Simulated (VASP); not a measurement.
Input:

```
Li2O
1.0
    0.00000     2.31000     2.31000
    2.31000     0.00000     2.31000
    2.31000     2.31000     0.00000
Li O
2 1
Direct
  0.23485   0.26515   0.28680
  0.75000   0.75000   0.75000
  0.00000   0.00000   0.00000
```

Calculation: PBE GGA, VASP's PBE PAW potentials (set 64) (plane waves; VASP). Numerical set-up: 520 eV cut-off, 8×8×8 Γ-centred mesh, Gaussian smearing of 0.050 eV, potentials Li_sv O.

Q: The ions are relaxed. Predict the relaxed structure.

A: 
```
Li2O
1.0
    0.00000     2.31000     2.31000
    2.31000     0.00000     2.31000
    2.31000     2.31000     0.00000
Li O
2 1
Cartesian
  1.19383   1.17116   1.15546
  3.50544   3.48188   3.46463
  0.04074   2.32695   2.30991
```
Space group Fm-3m (225), at a tolerance of 0.03 Å.

Q: How much energy does the relaxation gain?

A: The energy (σ→0) changes by -13.7 meV/atom, in 6 ionic steps.

```json
[
 {"step": "1", "E(σ→0) (eV)": "-14.3058", "max force (eV/Å)": "0.641", "pressure (GPa)": "0.84", "volume (Å³)": "24.65"},
 {"step": "2", "E(σ→0) (eV)": "-14.3300", "max force (eV/Å)": "0.405", "pressure (GPa)": "0.52", "volume (Å³)": "24.65"},
 {"step": "3", "E(σ→0) (eV)": "-14.3463", "max force (eV/Å)": "0.072", "pressure (GPa)": "0.29", "volume (Å³)": "24.65"},
 {"step": "4", "E(σ→0) (eV)": "-14.3463", "max force (eV/Å)": "0.068", "pressure (GPa)": "0.33", "volume (Å³)": "24.65"},
 {"step": "5", "E(σ→0) (eV)": "-14.3468", "max force (eV/Å)": "0.035", "pressure (GPa)": "0.32", "volume (Å³)": "24.65"},
 {"step": "6", "E(σ→0) (eV)": "-14.3470", "max force (eV/Å)": "0.010", "pressure (GPa)": "0.32", "volume (Å³)": "24.65"}
]
```

The compound is Li2O in the antifluorite structure. In the starting cell atoms are displaced from their ideal sites. This run relaxes the ions in a fixed cell.
